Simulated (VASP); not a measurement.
Output of a VASP run:

**OSZICAR**
```
...
DAV:  24    -0.137819843884E+02    0.53925E-04   -0.16751E-06   384   0.138E-02    0.389E-01
DAV:  25    -0.137829492108E+02   -0.96482E-03   -0.69641E-04   408   0.329E-01    0.241E-01
DAV:  26    -0.137832366384E+02   -0.28743E-03   -0.59241E-04   424   0.302E-01    0.112E-01
DAV:  27    -0.137832145320E+02    0.22106E-04   -0.54246E-05   456   0.101E-01    0.761E-02
DAV:  28    -0.137832079360E+02    0.65960E-05   -0.30878E-06   392   0.256E-02    0.697E-02
DAV:  29    -0.137831624894E+02    0.45447E-04   -0.85241E-06   448   0.509E-02    0.597E-02
DAV:  30    -0.137830792271E+02    0.83262E-04   -0.43354E-05   440   0.106E-01    0.372E-02
DAV:  31    -0.137830467309E+02    0.32496E-04   -0.21158E-05   456   0.755E-02    0.325E-02
DAV:  32    -0.137830280815E+02    0.18649E-04   -0.13190E-05   448   0.617E-02    0.303E-02
DAV:  33    -0.137829441062E+02    0.83975E-04   -0.85167E-05   464   0.159E-01    0.406E-02
DAV:  34    -0.137830153387E+02   -0.71232E-04   -0.37319E-05   440   0.107E-01    0.293E-02
DAV:  35    -0.137830401668E+02   -0.24828E-04   -0.10913E-05   448   0.535E-02    0.288E-02
DAV:  36    -0.137830954411E+02   -0.55274E-04   -0.49422E-05   464   0.121E-01    0.361E-02
DAV:  37    -0.137830978503E+02   -0.24092E-05   -0.36474E-06   384   0.214E-02    0.351E-02
DAV:  38    -0.137831048325E+02   -0.69822E-05   -0.45757E-07   192   0.123E-02    0.367E-02
DAV:  39    -0.137831107681E+02   -0.59356E-05   -0.44211E-07   192   0.103E-02    0.381E-02
DAV:  40    -0.137830937362E+02    0.17032E-04   -0.22641E-06   304   0.278E-02    0.348E-02
DAV:  41    -0.137830722604E+02    0.21476E-04   -0.42392E-06   376   0.341E-02    0.309E-02
DAV:  42    -0.137830410879E+02    0.31172E-04   -0.13322E-05   448   0.608E-02    0.289E-02
DAV:  43    -0.137830636732E+02   -0.22585E-04   -0.53295E-06   392   0.396E-02    0.293E-02
DAV:  44    -0.137830779218E+02   -0.14249E-04   -0.31325E-06   304   0.303E-02    0.312E-02
DAV:  45    -0.137830553244E+02    0.22597E-04   -0.58845E-06   400   0.438E-02    0.291E-02
DAV:  46    -0.137830319716E+02    0.23353E-04   -0.81563E-06   416   0.489E-02    0.288E-02
DAV:  47    -0.137829556428E+02    0.76329E-04   -0.61032E-05   456   0.134E-01    0.399E-02
DAV:  48    -0.137829429378E+02    0.12705E-04   -0.81934E-06   440   0.416E-02    0.451E-02
DAV:  49    -0.137829560385E+02   -0.13101E-04   -0.10546E-06   256   0.158E-02    0.430E-02
DAV:  50    -0.137829696258E+02   -0.13587E-04   -0.14465E-06   224   0.195E-02    0.399E-02
DAV:  51    -0.137830121486E+02   -0.42523E-04   -0.21127E-05   464   0.772E-02    0.325E-02
DAV:  52    -0.137830488787E+02   -0.36730E-04   -0.24360E-05   448   0.828E-02    0.305E-02
DAV:  53    -0.137830839408E+02   -0.35062E-04   -0.18578E-05   456   0.715E-02    0.344E-02
DAV:  54    -0.137830944286E+02   -0.10488E-04   -0.22039E-06   336   0.214E-02    0.360E-02
DAV:  55    -0.137830916513E+02    0.27773E-05   -0.38281E-07   192   0.775E-03    0.356E-02
DAV:  56    -0.137831131623E+02   -0.21511E-04   -0.43974E-06   352   0.375E-02    0.397E-02
DAV:  57    -0.137831017973E+02    0.11365E-04   -0.10941E-06   208   0.192E-02    0.380E-02
DAV:  58    -0.137830838979E+02    0.17899E-04   -0.29856E-06   344   0.294E-02    0.351E-02
DAV:  59    -0.137830271051E+02    0.56793E-04   -0.34835E-05   456   0.101E-01    0.321E-02
DAV:  60    -0.137830319310E+02   -0.48259E-05   -0.22191E-06   328   0.187E-02    0.314E-02
DAV:  61    -0.137830397403E+02   -0.78093E-05   -0.78109E-07   200   0.149E-02    0.313E-02
DAV:  62    -0.137830405361E+02   -0.79583E-06   -0.91386E-08   192   0.328E-03
   1 F= -.13783041E+02 E0= -.13759209E+02  d E =-.476628E-01  mag=     4.2238
```

File OUTCAR:
```
------------------------ aborting loop because EDIFF is reached ----------------------------------------
  FORCE on cell =-STRESS in cart. coord.  units (eV):
  Direction    XX          YY          ZZ          XY          YZ          ZX
  --------------------------------------------------------------------------------------
  Total        1.9020672      1.9020675      3.1613008      0.0000004      0.0000000      0.0000000
  in kB      144.3282994    144.3283193    239.8785761      0.0000338      0.0000000      0.0000000
  external PRESSURE =     176.1783983 kB  Pullay stress =       0.0000000 kB
  volume of cell :       21.11
      direct lattice vectors                 reciprocal lattice vectors
     2.465573000  0.000000000  0.000000000     0.405585233  0.234164632  0.000000000
    -1.232786000  2.135249000  0.000000000     0.000000000  0.468329455  0.000000000
     0.000000000  0.000000000  4.010685000     0.000000000  0.000000000  0.249333967
 POSITION                                       TOTAL-FORCE (eV/Angst)
 -----------------------------------------------------------------------------------
     -0.00000      1.42350      1.00267        -0.000000      0.000000      0.000000
      1.23279      0.71175      3.00801         0.000000     -0.000000      0.000000
 -----------------------------------------------------------------------------------
    total drift:                               -0.000015      0.000009     -0.000018
  FREE ENERGIE OF THE ION-ELECTRON SYSTEM (eV)
  ---------------------------------------------------
  free  energy   TOTEN  =       -13.7830405361 eV

  energy  without entropy=      -13.7353776962  energy(sigma->0) =      -13.75920912

 total charge

# of ion       s       p       d       tot
------------------------------------------
    1        0.525   0.607   7.166   8.298
    2        0.525   0.607   7.166   8.298
--------------------------------------------------
tot          1.050   1.214  14.332  16.596

 magnetization (x)

# of ion       s       p       d       tot
------------------------------------------
    1        0.009  -0.001   2.081   2.089
    2        0.009  -0.001   2.081   2.089
--------------------------------------------------
tot          0.018  -0.002   4.162   4.178
```
(Selected blocks of OUTCAR.)

POSCAR:
```
Co
1
    2.4655730000     0.0000000000     0.0000000000
   -1.2327860000     2.1352490000     0.0000000000
    0.0000000000     0.0000000000     4.0106850000
Co
2
Direct
  0.3333330000   0.6666670000   0.2500000000
  0.6666670000   0.3333330000   0.7500000000
```

Task: Reconstruct the remaining input files.

Result: Several could match; the one computed here: the input of the run itself, PBE GGA, plane waves, VASP's PBE PAW potentials (set 64).

KPOINTS:
```
Automatic mesh
0
Gamma
3 3 2
0 0 0
```

INCAR:
```
SYSTEM = Co
PREC = Accurate; ENCUT = 300; LREAL = .FALSE.
LASPH = .TRUE.
EDIFF = 1E-6; NELM = 100; ALGO = Normal
LMAXMIX = 4
ISMEAR = 0; SIGMA = 0.136
GGA = PE
ISPIN = 2
ISIF = 2
LWAVE = .FALSE.; LCHARG = .FALSE.; LORBIT = 11
```

POTCAR, in this order: Co (PBE.64 set). Program: vasp_std. The INCAR's line for the spin-polarised start is left out here.

At this cut-off the stress carries a Pulay error, which pulls relaxed volumes low.  The run has a spin-polarised start.

The structure comes from a computed database's Co entry; how it stands against other phases isn't given here. The cell was not relaxed at this level. The k-mesh is coarse (spacing up to 0.98 per Å, 2π included), so the numbers may not be converged in it. The run is one of a series of settings (KPOINTS 3×3×2 Γ-centred mesh against the base run), some of them coarse on purpose.
